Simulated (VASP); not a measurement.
OSZICAR of a VASP run on ZrSe2 (1T layered):

**OSZICAR**
```
       N       E                     dE             d eps       ncg     rms          rms(c)
DAV:   1     0.166105625079E+03    0.16611E+03   -0.11124E+04   768   0.126E+03
DAV:   2    -0.117448465847E+02   -0.17785E+03   -0.17600E+03  1032   0.291E+02
DAV:   3    -0.211423835646E+02   -0.93975E+01   -0.93857E+01  1360   0.637E+01
DAV:   4    -0.213221883705E+02   -0.17980E+00   -0.17977E+00  1040   0.767E+00
DAV:   5    -0.213260285938E+02   -0.38402E-02   -0.38401E-02  1232   0.849E-01    0.129E+01
DAV:   6    -0.196360108697E+02    0.16900E+01   -0.81604E+00   928   0.147E+01    0.520E+00
DAV:   7    -0.195824392076E+02    0.53572E-01   -0.48746E-01  1016   0.422E+00    0.246E+00
DAV:   8    -0.195798114130E+02    0.26278E-02   -0.98345E-02   984   0.196E+00    0.504E-01
DAV:   9    -0.195816029416E+02   -0.17915E-02   -0.97407E-03  1080   0.732E-01    0.239E-01
DAV:  10    -0.195818945928E+02   -0.29165E-03   -0.12858E-03  1040   0.278E-01    0.713E-02
DAV:  11    -0.195819122217E+02   -0.17629E-04   -0.83346E-05  1040   0.613E-02    0.253E-02
DAV:  12    -0.195819296777E+02   -0.17456E-04   -0.47865E-05   856   0.426E-02    0.923E-03
DAV:  13    -0.195819330215E+02   -0.33438E-05   -0.29003E-06  1080   0.102E-02    0.349E-03
DAV:  14    -0.195819334058E+02   -0.38428E-06   -0.12858E-06   944   0.732E-03    0.933E-04
DAV:  15    -0.195819333600E+02    0.45777E-07   -0.11223E-07   728   0.205E-03
   1 F= -.19581933E+02 E0= -.19581933E+02  d E =-.659809E-11
```

Q: Which electronic solver shows in the log?

A: It is blocked Davidson (ALGO = Normal, or the opening steps of other solvers). The INCAR had ALGO = Normal.

Q: Can the final energy be trusted as converged?

A: Self-consistency was reached. It stopped with EDIFF = 1E-7, NELM = 100 (PBE GGA, plane waves, VASP's PBE PAW potentials (set 64)). Without a dispersion term in the relaxation, distances and binding between the weakly bound layers, chains or molecules are unreliable, and so is what depends on them.

The compound is ZrSe2 in the 1T layered structure. This cell was strained or had an atom moved on purpose.
